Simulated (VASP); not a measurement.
# LuSb (rocksalt type) (Fm-3m) in VASP: single point with revPBE

Aim: the single point of LuSb (rocksalt type) with revPBE.

Program: VASP 6.6.1. These are calculated values, not measurements. Logs are shortened: lines on timing, memory, paths and dates and some standing lists are left out, and cuts for length are marked.

### 1 The cell of the first run

The structure is cubic, space group Fm-3m (No. 225). The conventional cell has a = 4.595 Å, b = 4.595 Å, c = 4.595 Å, α = 90.00°, β = 90.00°, γ = 90.00°. Within 3.0 Å of Lu (site symmetry m-3m) lie 6 Sb at 2.30 Å. Within 3.0 Å of Sb (site symmetry m-3m) lie 6 Lu at 2.30 Å.

### 2 Single point, revPBE

File INCAR:

```
PREC = Accurate
ENCUT = 600
EDIFF = 1E-6
ISMEAR = 0
SIGMA = 0.01
LREAL = False
LASPH = True
NELM = 120
ALGO = Normal
ISIF = 2
LWAVE = False
LCHARG = False
GGA = RE
NBANDS = 22
GGA_COMPAT = False
```

File KPOINTS:

```
Automatic mesh
0
Gamma
  12 12 12
```

File POSCAR:

```
LuSb
1.0
    0.0000000000      2.2975432969      2.2975432969
    2.2975432969      0.0000000000      2.2975432969
    2.2975432969      2.2975432969      0.0000000000
Lu Sb
1 1
Direct
    0.0000000000      0.0000000000      0.0000000000
    0.5000000000      0.5000000000      0.5000000000
```

Potentials or basis: VASP PAW PBE potentials, release 64 (Lu, Sb).

Launch:

```bash
> cat potpaw_PBE.64/Lu/POTCAR potpaw_PBE.64/Sb/POTCAR > POTCAR
> mpirun -np 1 vasp_std > vasp.out
```

OUTCAR:

```text
PREC = Accurate
   ENCUT = 600
   EDIFF = 1E-6
   ISMEAR = 0
   LREAL = False
   LASPH = True
   NELM = 120
   ISIF = 2
   GGA = RE

 ion  position               nearest neighbor table
   1  0.000  0.000  0.000-   2 2.30   2 2.30   2 2.30   2 2.30   2 2.30   2 2.30
   2  0.500  0.500  0.500-   1 2.30   1 2.30   1 2.30   1 2.30   1 2.30   1 2.30

  LATTYP: Found a face centered cubic cell.
 ALAT       =     4.5950865938

  Lattice vectors:

 A1 = (   0.0000000000,   2.2975432969,   2.2975432969)
 A2 = (   2.2975432969,   0.0000000000,   2.2975432969)
 A3 = (   2.2975432969,   2.2975432969,   0.0000000000)

Analysis of symmetry for initial positions (statically):
=====================================================================
 Subroutine PRICEL returns:
 Original cell was already a primitive cell.

 Routine SETGRP: Setting up the symmetry group for a
 face centered cubic supercell.

 Subroutine GETGRP returns: Found 48 space group operations
 (whereof 48 operations were pure point group operations)
 out of a pool of 48 trial point group operations.

The static configuration has the point symmetry O_h .

Analysis of symmetry for dynamics (positions and initial velocities):
=====================================================================
 Subroutine PRICEL returns:
 Original cell was already a primitive cell.

 Routine SETGRP: Setting up the symmetry group for a
 face centered cubic supercell.

 Subroutine GETGRP returns: Found 48 space group operations
 (whereof 48 operations were pure point group operations)
 out of a pool of 48 trial point group operations.

The dynamic configuration has the point symmetry O_h .

 Subroutine INISYM returns: Found 48 space group operations
 (whereof 48 operations are pure point group operations),
 and found     1 'primitive' translations

----------------------------------------------------------------------------------------

                                     Primitive cell

  volume of cell :      24.2561

  direct lattice vectors                    reciprocal lattice vectors
     0.000000000  2.297543297  2.297543297    -0.217623755  0.217623755  0.217623755
     2.297543297  0.000000000  2.297543297     0.217623755 -0.217623755  0.217623755
     2.297543297  2.297543297  0.000000000     0.217623755  0.217623755 -0.217623755

  length of vectors
     3.249216891  3.249216891  3.249216891     0.376935401  0.376935401  0.376935401

  position of ions in fractional coordinates (direct lattice)
     0.000000000  0.000000000  0.000000000
     0.500000000  0.500000000  0.500000000

  ion indices of the primitive-cell ions
   primitive index   ion index
                 1           1
                 2           2

----------------------------------------------------------------------------------------

 KPOINTS: Automatic mesh

Automatic generation of k-mesh.
 Grid dimensions read from file:
 generate k-points for:   12   12   12

 Generating k-lattice:

  Cartesian coordinates                     Fractional coordinates (reciprocal lattice)
    -0.018135313  0.018135313  0.018135313     0.083333333  0.000000000  0.000000000
     0.018135313 -0.018135313  0.018135313     0.000000000  0.083333333  0.000000000
     0.018135313  0.018135313 -0.018135313     0.000000000  0.000000000  0.083333333

  Length of vectors
     0.031411283  0.031411283  0.031411283

  Shift w.r.t. Gamma in fractional coordinates (k-lattice)
     0.000000000  0.000000000  0.000000000

 Subroutine IBZKPT returns following result:
 ===========================================

 Found     72 irreducible k-points:

 Following reciprocal coordinates:
            Coordinates               Weight
  0.000000  0.000000  0.000000      1.000000
  0.083333  0.000000  0.000000      8.000000
  0.166667  0.000000  0.000000      8.000000
  0.250000  0.000000  0.000000      8.000000
  0.333333  0.000000  0.000000      8.000000
  0.416667  0.000000  0.000000      8.000000
[... 16 lines left out ...]
  0.500000  0.166667  0.000000     24.000000
 -0.416667  0.166667  0.000000     24.000000
 [... further k-points ...]
   k-points           NKPTS =     72   k-points in BZ     NKDIM =     72   number of bands    NBANDS=     22
   number of dos      NEDOS =    301   number of ions     NIONS =      2
   total plane-waves  NPLWV =  21952
   dimension x,y,z NGX =    28 NGY =   28 NGZ =   28
   dimension x,y,z NGXF=    56 NGYF=   56 NGZF=   56
   ions per type =               1   1
   NGX,Y,Z   is equivalent  to a cutoff of  14.33, 14.33, 14.33 a.u.
   NGXF,Y,Z  is equivalent  to a cutoff of  28.65, 28.65, 28.65 a.u.
 SYSTEM =  unknown system
   PREC   = accura    normal or accurate (medium, high low for compatibility)
   ISTART =      0    job   : 0-new  1-cont  2-samecut
   ICHARG =      2    charge: 1-file 2-atom 10-const
   ISPIN  =      1    spin polarized calculation?
   LNONCOLLINEAR =      F non collinear calculations
   LSORBIT =      F    spin-orbit coupling
   LASPH  =      T    aspherical Exc in radial PAW
   ENCUT  =  600.0 eV  44.10 Ry    6.64 a.u.   6.49  6.49  6.49*2*pi/ulx,y,z
   NELM   =    120;   NELMIN=  2; NELMDL= -5     # of ELM steps
   EDIFF  = 0.1E-05   stopping-criterion for ELM
   LREAL  =      F    real-space projection
   EDIFFG = 0.1E-04   stopping-criterion for IOM
   NSW    =      0    number of steps for IOM
   IBRION =     -1    ionic relax: 0-MD 1-quasi-New 2-CG
   NFREE  =      0    steps in history (QN), initial steepest desc. (CG)
   ISIF   =      2    stress and relaxation
   ISYM   =      2    0-nonsym 1-usesym 2-fastsym
   POTIM  = 0.5000    time-step for ionic-motion
   TEBEG  =    0.0;   TEEND  =   0.0 temperature during run
   PSTRESS=    0.0 pullay stress
   NELECT =      30.0000    total number of electrons
   NUPDOWN=      -1.0000    fix difference up-down
   EMIN   =  10.00;   EMAX   =-10.00  energy-range for DOS
   EFERMI =   0.00;   METHOD = LEGACY
   ISMEAR =     0;   SIGMA  =   0.01  broadening in eV -4-tet -1-fermi 0-gaus
   EFERMI_NEDOS =   21; number of points for ismear=-14 and -15
   IALGO  =     38    algorithm
   IMIX   =      4    mixing-type and parameters
     AMIX     =   0.40;   BMIX     =  1.00
     AMIX_MAG =   1.60;   BMIX_MAG =  1.00
  volume/ion in A,a.u.               =      12.13        81.84
  Fermi-wavevector in a.u.,A,eV,Ry     =   1.757282  3.320782 42.015352  3.088041
  Thomas-Fermi vector in A             =   2.826667
   LORBIT       =      0    0 simple, 1 ext, 2 COOP (PROOUT), +10 PAW based schemes
   GGA     = RE    functional components
   LHFCALC =     F    Hartree Fock is set to
   AEXX    =    0.0000 exact exchange contribution
   IVDW    =     0    specifies the selected vdW correction
   LEPSILON=     F    determine dielectric tensor
   LRPA    =     F    only Hartree local field effects (RPA)
 non-spin polarized calculation
 Gauss-broadening in eV      SIGMA  =   0.01
  energy-cutoff  :      600.00
  volume of cell :       24.26
 maximum number of plane-waves:       869
 NGX is ok and might be reduce to    28
   NGX = 13   NGY = 13   NGZ = 13

 number of electron      30.0000001 magnetization

 Free energy of the ion-electron system (eV)
  ---------------------------------------------------
  ext. energy  EPLUGINS =         0.00000000
  ---------------------------------------------------
  free energy    TOTEN  =         4.28382768 eV

  energy without entropy =        4.28399543  energy(sigma->0) =        4.28391156

 E-fermi :  14.4297     XC(G=0): -14.8714

 val. band max:       14.4264183186   @ k =   0.2500   0.1667   0.0833
 cond. band min:      14.4305082436   @ k =  -0.0833   0.0833   0.0000
 fundamental gap:      0.0040899249
 Fermi energy:        14.4296717533

 k-point     1 :       0.0000    0.0000    0.0000
  band No.  band energies     occupation
      1     -41.5950      2.00000
      2     -12.4679      2.00000
      3     -12.4679      2.00000
      4     -12.4679      2.00000
      5      -0.7176      2.00000
      6       8.9165      2.00000
[... 14 lines left out ...]
     21      20.1362      0.00000
     22      29.6968      0.00000

 k-point     2 :       0.0833    0.0000    0.0000
  band No.  band energies     occupation
      1     -41.5874      2.00000
      2     -12.5978      2.00000
      3     -12.4556      2.00000
      4     -12.4556      2.00000
      5      -0.4101      2.00000
      6       8.8988      2.00000
[... 14 lines left out ...]
     21      20.8559      0.00000
     22      30.2432      0.00000

 k-point     3 :       0.1667    0.0000    0.0000
  band No.  band energies     occupation
      1     -41.5665      2.00000
      2     -12.9307      2.00000
      3     -12.4218      2.00000
      4     -12.4218      2.00000
      5       0.4414      2.00000
      6       8.8348      2.00000
[... 14 lines left out ...]
     21      22.9924      0.00000
     22      29.7597      0.00000

 k-point     4 :       0.2500    0.0000    0.0000
  band No.  band energies     occupation
      1     -41.5377      2.00000
      2     -13.3428      2.00000
      3     -12.3747      2.00000
      4     -12.3747      2.00000
      5       1.6687      2.00000
      6       8.6648      2.00000
[... 14 lines left out ...]
     21      25.3733      0.00000
     22      27.3156      0.00000

 k-point     5 :       0.3333    0.0000    0.0000
  band No.  band energies     occupation
      1     -41.5089      2.00000
      2     -13.7165      2.00000
      3     -12.3268      2.00000
      4     -12.3268      2.00000
      5       3.0740      2.00000
      6       8.1872      2.00000
[... 14 lines left out ...]
     21      27.0735      0.00000
     22      28.1234      0.00000

 k-point     6 :       0.4167    0.0000    0.0000
  band No.  band energies     occupation
      1     -41.4877      2.00000
      2     -13.9705      2.00000
      3     -12.2911      2.00000
      4     -12.2911      2.00000
      5       4.4483      2.00000
      6       7.3022      2.00000
[... 14 lines left out ...]
     21      25.6054      0.00000
     22      30.1133      0.00000

 k-point     7 :       0.5000    0.0000    0.0000
  band No.  band energies     occupation
      1     -41.4799      2.00000
      2     -14.0599      2.00000
      3     -12.2778      2.00000
      4     -12.2778      2.00000
      5       5.3002      2.00000
      6       6.5992      2.00000
[... 324 lines left out ...]
      6       8.6156      2.00000
[... 14 lines left out ...]
     21      24.8937      0.00000
     22      28.0983      0.00000

 k-point    21 :       0.3333    0.1667    0.0000
  band No.  band energies     occupation
      1     -41.4992      2.00000
      2     -13.4191      2.00000
      3     -12.5979      2.00000
      4     -12.5186      2.00000
      5       2.6643      2.00000
      6       8.3200      2.00000
[... 14 lines left out ...]
     21      26.6084      0.00000
     22      28.0589      0.00000

 k-point    22 :       0.4167    0.1667    0.0000
  band No.  band energies     occupation
      1     -41.4729      2.00000
      2     -13.7091      2.00000
      3     -12.5411      2.00000
      4     -12.5364      2.00000
      5       3.8059      2.00000
      6       7.7240      2.00000
[... 14 lines left out ...]
     21      28.0375      0.00000
     22      28.4180      0.00000

 k-point    23 :       0.5000    0.1667    0.0000
  band No.  band energies     occupation
      1     -41.4571      2.00000
      2     -13.8742      2.00000
      3     -12.5988      2.00000
      4     -12.4559      2.00000
      5       4.9005      2.00000
      6       6.9155      2.00000
[... 14 lines left out ...]
     21      26.4731      0.00000
     22      29.8490      0.00000

 k-point    24 :      -0.4167    0.1667    0.0000
  band No.  band energies     occupation
      1     -41.4561      2.00000
      2     -13.8882      2.00000
      3     -12.6829      2.00000
      4     -12.3647      2.00000
      5       5.5746      2.00000
      6       6.3291      2.00000
[... 14 lines left out ...]
     21      25.2630      0.00000
     22      29.6124      0.00000

 [... further k-points ...]

------------------------ aborting loop because EDIFF is reached ----------------------------------------

  FORCE on cell =-STRESS in cart. coord.  units (eV):
  Direction    XX          YY          ZZ          XY          YZ          ZX
  --------------------------------------------------------------------------------------
  -------------------------------------------------------------------------------------
  Total       43.0939372     43.0939372     43.0939372      0.0000000      0.0000000      0.0000000
  in kB     2846.4636903   2846.4636903   2846.4636903      0.0000000      0.0000000      0.0000000
  external PRESSURE =    2846.4636903 kB  Pullay stress =       0.0000000 kB

 VOLUME and BASIS-vectors are now :
 -----------------------------------------------------------------------------
  energy-cutoff  :      600.00
  volume of cell :       24.26
      direct lattice vectors                 reciprocal lattice vectors
     0.000000000  2.297543297  2.297543297    -0.217623755  0.217623755  0.217623755
     2.297543297  0.000000000  2.297543297     0.217623755 -0.217623755  0.217623755
     2.297543297  2.297543297  0.000000000     0.217623755  0.217623755 -0.217623755

 POSITION                                       TOTAL-FORCE (eV/Angst)
 -----------------------------------------------------------------------------------
      0.00000      0.00000      0.00000        -0.000000     -0.000000     -0.000000
      2.29754      2.29754      2.29754         0.000000      0.000000      0.000000
 -----------------------------------------------------------------------------------
    total drift:                               -0.000000     -0.000000      0.000000

  FREE ENERGIE OF THE ION-ELECTRON SYSTEM (eV)
  ---------------------------------------------------
  free  energy   TOTEN  =         4.2838276829 eV

  energy  without entropy=        4.2839954281  energy(sigma->0) =        4.28391156
```

It took 47 s on 1 thread of Intel Xeon 8481C, shared host; peak memory 0.21 GiB.

What came out:

```yaml
Free_energy: 4.2838 eV
Pressure: 284.6 GPa
Band_gap_on_the_k_mesh: zero (bands 15 and 16 overlap by 2.25 eV)
```

Caveat: the cell stands under pressure; the PAW data sets were made with another functional, which shifts forces and pressure a little; spin-orbit coupling is left out, which moves the levels of the heavy elements.
